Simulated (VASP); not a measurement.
Level of theory: LDA (Ceperley-Alder, Perdew-Zunger), VASP's LDA PAW potentials (set 64) (plane waves; VASP).

VASP ran on this input.

File POSCAR:
```
CdTe
1.0
  0.0000000000   3.2400000000   3.2400000000
  3.2400000000   0.0000000000   3.2400000000
  3.2400000000   3.2400000000   0.0000000000
Cd Te
1 1
direct
  0.0029270000  -0.0005160000   0.0062580000
  0.2470730000   0.2505160000   0.2437420000
```

**INCAR**
```
ALGO = Normal
EDIFF = 1E-6
ENCUT = 300
ISIF = 2
ISMEAR = -1
LASPH = T
LCHARG = F
LMAXMIX = 4
LREAL = F
LWAVE = F
NELM = 100
PREC = Accurate
SIGMA = 0.02
SYSTEM = CdTe
```

KPOINTS:
```
Automatic mesh
0
Gamma
4 4 4
0 0 0
```

POTCAR, in this order: Cd Te (LDA.64 set). Program: vasp_std.

What VASP printed:

File OSZICAR:
```
       N       E                     dE             d eps       ncg     rms          rms(c)
DAV:   1     0.711741301289E+02    0.71174E+02   -0.62146E+03   968   0.761E+02
DAV:   2    -0.365931929337E+01   -0.74833E+02   -0.72369E+02  1106   0.225E+02
DAV:   3    -0.619674434905E+01   -0.25374E+01   -0.25327E+01  1076   0.437E+01
DAV:   4    -0.622297375183E+01   -0.26229E-01   -0.26227E-01  1328   0.378E+00
DAV:   5    -0.622305640938E+01   -0.82658E-04   -0.82657E-04  1061   0.168E-01    0.601E+00
DAV:   6    -0.599077830099E+01    0.23228E+00   -0.45876E-01  1066   0.882E+00    0.483E+00
DAV:   7    -0.596414812430E+01    0.26630E-01   -0.11217E-01  1051   0.246E+00    0.175E+00
DAV:   8    -0.596192081896E+01    0.22273E-02   -0.10773E-02   961   0.140E+00    0.500E-01
DAV:   9    -0.596160130001E+01    0.31952E-03   -0.84988E-04  1086   0.335E-01    0.135E-01
DAV:  10    -0.596158947402E+01    0.11826E-04   -0.10099E-04  1006   0.942E-02    0.566E-02
DAV:  11    -0.596159321955E+01   -0.37455E-05   -0.20466E-05  1089   0.470E-02    0.250E-02
DAV:  12    -0.596159264487E+01    0.57468E-06   -0.14255E-06   648   0.123E-02
   1 F= -.59615926E+01 E0= -.59615926E+01  d E =-.987426E-07
```

OUTCAR:
```
------------------------ aborting loop because EDIFF is reached ----------------------------------------
  FORCE on cell =-STRESS in cart. coord.  units (eV):
  Direction    XX          YY          ZZ          XY          YZ          ZX
  --------------------------------------------------------------------------------------
  Total       -0.3730032     -0.3871996     -0.3650780      0.1225427      0.2157933      0.3277114
  in kB       -8.7853308     -9.1196989     -8.5986699      2.8862447      5.0825711      7.7185744
  external PRESSURE =      -8.8345665 kB  Pullay stress =       0.0000000 kB
  volume of cell :       68.02
      direct lattice vectors                 reciprocal lattice vectors
     0.000000000  3.240000000  3.240000000    -0.154320988  0.154320988  0.154320988
     3.240000000  0.000000000  3.240000000     0.154320988 -0.154320988  0.154320988
     3.240000000  3.240000000  0.000000000     0.154320988  0.154320988 -0.154320988
  FREE ENERGIE OF THE ION-ELECTRON SYSTEM (eV)
  ---------------------------------------------------
  free  energy   TOTEN  =        -5.9615926449 eV

  energy  without entropy=       -5.9615925461  energy(sigma->0) =       -5.96159260
```
(Selected blocks of OUTCAR.)

At this cut-off the stress carries a Pulay error, which pulls relaxed volumes low.

The structure is a typed CdTe crystal. The cell was not relaxed at this level, atoms are displaced from their ideal sites.
